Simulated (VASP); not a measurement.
# KBa3 (Fm-3m) in VASP: a series of runs, part 2 of 2

VASP 6.6.1. Earlier steps stand in the parts before.

## Step 4: Single point, r2SCAN

This run uses another cell than the first one, of 71.10 Å³/atom.

POSCAR

```
KBa3
1.0
    0.0000000000      5.2196161080      5.2196161080
    5.2196161080      0.0000000000      5.2196161080
    5.2196161080      5.2196161080      0.0000000000
K Ba
1 3
Direct
    0.0000000000      0.0000000000      0.0000000000
    0.5000000000      0.5000000000      0.5000000000
    0.2500000000      0.2500000000      0.2500000000
    0.7500000000      0.7500000000      0.7500000000
```

INCAR.step1

```
PREC = Accurate
ENCUT = 520
ISMEAR = 1
SIGMA = 0.1
LREAL = F
LASPH = T
NELM = 60
NBANDS = 28
GGA = PE
ALGO = Normal
EDIFF = 1E-4
LWAVE = T
LCHARG = F
```

INCAR.step2

```
PREC = Accurate
ENCUT = 520
EDIFF = 1E-6
ISMEAR = 1
SIGMA = 0.1
LREAL = F
LASPH = T
NELM = 60
ALGO = Normal
ISIF = 2
LWAVE = F
LCHARG = T
METAGGA = R2SCAN
LMIXTAU = T
LELF = T
LVHAR = T
NBANDS = 28
ISTART = 1
```

KPOINTS

```
Automatic mesh
0
Gamma
  4 4 4
```

Potentials or basis: VASP PAW PBE potentials, release 64 (K_sv, Ba_sv).

On the command line:

```bash
$ cat potpaw_PBE.64/K_sv/POTCAR potpaw_PBE.64/Ba_sv/POTCAR > POTCAR
$ cp INCAR.step1 INCAR
$ mpirun -np 1 vasp_std > vasp.out
$ cp INCAR.step2 INCAR
$ mpirun -np 1 vasp_std > vasp.out
```

OUTCAR:

```text
PREC = Accurate
   ENCUT = 520
   EDIFF = 1E-6
   ISMEAR = 1
   LREAL = F
   LASPH = T
   NELM = 60
   ISIF = 2
   METAGGA = R2SCAN
   ISTART = 1

 ion  position               nearest neighbor table
   1  0.000  0.000  0.000-
   2  0.500  0.500  0.500-   3 4.52   3 4.52   3 4.52   3 4.52   4 4.52   4 4.52   4 4.52   4 4.52

   3  0.250  0.250  0.250-   2 4.52   2 4.52   2 4.52   2 4.52
   4  0.750  0.750  0.750-   2 4.52   2 4.52   2 4.52   2 4.52

  LATTYP: Found a face centered cubic cell.
 ALAT       =    10.4392322160

  Lattice vectors:

 A1 = (   0.0000000000,   5.2196161080,   5.2196161080)
 A2 = (   5.2196161080,   0.0000000000,   5.2196161080)
 A3 = (   5.2196161080,   5.2196161080,   0.0000000000)

Analysis of symmetry for initial positions (statically):
=====================================================================
 Subroutine PRICEL returns:
 Original cell was already a primitive cell.

 Routine SETGRP: Setting up the symmetry group for a
[... 152 lines left out ...]
  free energy    TOTEN  =       -84.82422947 eV

  energy without entropy =      -84.81451592  energy(sigma->0) =      -84.82099162

 E-fermi :   0.9753     XC(G=0):  -7.1150

 val. band max:        0.9728147984   @ k =   0.2500   0.2500   0.0000
 cond. band min:       0.9805023335   @ k =   0.2500   0.2500   0.0000
 fundamental gap:      0.0076875351
 Fermi energy:         0.9753030454

 k-point     1 :       0.0000    0.0000    0.0000
  band No.  band energies     occupation
      1     -31.7900      2.00000
      2     -29.4023      2.00000
      3     -29.3937      2.00000
      4     -29.3137      2.00000
      5     -14.5169      2.00000
      6     -14.5169      2.00000
[... 237 lines left out ...]
     27       2.4613     -0.00000
     28       3.1574      0.00000

------------------------ aborting loop because EDIFF is reached ----------------------------------------

  FORCE on cell =-STRESS in cart. coord.  units (eV):
  Direction    XX          YY          ZZ          XY          YZ          ZX
  --------------------------------------------------------------------------------------
  -------------------------------------------------------------------------------------
  Total       -0.2029317     -0.2029317     -0.2029317     -0.0000000     -0.0000000      0.0000000
  in kB       -1.1431802     -1.1431802     -1.1431802     -0.0000000     -0.0000000      0.0000000
  external PRESSURE =      -1.1431802 kB  Pullay stress =       0.0000000 kB

 VOLUME and BASIS-vectors are now :
 -----------------------------------------------------------------------------
  energy-cutoff  :      520.00
  volume of cell :      284.41
      direct lattice vectors                 reciprocal lattice vectors
     0.000000000  5.219616108  5.219616108    -0.095792485  0.095792485  0.095792485
     5.219616108  0.000000000  5.219616108     0.095792485 -0.095792485  0.095792485
     5.219616108  5.219616108  0.000000000     0.095792485  0.095792485 -0.095792485

 POSITION                                       TOTAL-FORCE (eV/Angst)
 -----------------------------------------------------------------------------------
      0.00000      0.00000      0.00000         0.000000      0.000000      0.000000
      5.21962      5.21962      5.21962         0.000000      0.000000      0.000000
      2.60981      2.60981      2.60981         0.000000      0.000000     -0.000000
      7.82942      7.82942      7.82942        -0.000000     -0.000000      0.000000
 -----------------------------------------------------------------------------------
    total drift:                               -0.000000      0.000000      0.000000

  FREE ENERGIE OF THE ION-ELECTRON SYSTEM (eV)
  ---------------------------------------------------
  free  energy   TOTEN  =       -84.8242294675 eV

  energy  without entropy=      -84.8145159244  energy(sigma->0) =      -84.82099162
```

OSZICAR.step1:

```text
N       E                     dE             d eps       ncg     rms          rms(c)
DAV:   1     0.321676895410E+03    0.32168E+03   -0.15303E+04   448   0.112E+03
DAV:   2     0.197941894776E+02   -0.30188E+03   -0.29593E+03   668   0.252E+02
DAV:   3    -0.538641877962E+01   -0.25181E+02   -0.24915E+02   648   0.702E+01
DAV:   4    -0.629722855637E+01   -0.91081E+00   -0.90398E+00   700   0.112E+01
DAV:   5    -0.631828390542E+01   -0.21055E-01   -0.21035E-01   604   0.147E+00    0.312E+00
DAV:   6    -0.631248730130E+01    0.57966E-02   -0.29885E-02   704   0.123E+00    0.197E+00
DAV:   7    -0.631392310188E+01   -0.14358E-02   -0.52215E-02   564   0.143E+00    0.222E-01
DAV:   8    -0.631430490333E+01   -0.38180E-03   -0.65387E-03   572   0.391E-01    0.105E-01
DAV:   9    -0.631429818340E+01    0.67199E-05   -0.17022E-04   432   0.623E-02
   1 F= -.63142982E+01 E0= -.63110873E+01  d E =-.963275E-02
```

Wall time 9.8 min (1 thread of Intel Xeon 8259CL, shared host); peak memory 0.49 GiB.

Results:

```yaml
Free_energy: -84.8242 eV
Pressure: -0.1 GPa
Band_gap_on_the_k_mesh: zero (an odd number of electrons rules out a gap without spin polarisation)
```

Caveat: the PAW data sets were made with another functional, which shifts forces and pressure a little; spin-orbit coupling is left out, which moves the levels of the heavy elements.

## Step 5: Summary

```tsv
cell	gap on the mesh (eV)	pressure (GPa)
a = 7.308 Å, angles 60.0°, 4 atoms	none	0.1
a = 7.345 Å, angles 60.0°, 4 atoms	none	0.0
a = 7.382 Å, angles 60.0°, 4 atoms	none	-0.1
```

Alike in all rows: task single point; level r2SCAN; potentials or basis VASP PAW PBE potentials, release 64 (K_sv, Ba_sv); no spin polarisation; k mesh 4 × 4 × 4; cutoff (eV) 520; smearing methfessel-paxton 0.1 eV.

Caveats: the PAW data sets were made with another functional, which shifts forces and pressure a little; spin-orbit coupling is left out, which moves the levels of the heavy elements.

Total energies depend on the potentials used, so only differences within one code and one set of settings carry meaning.
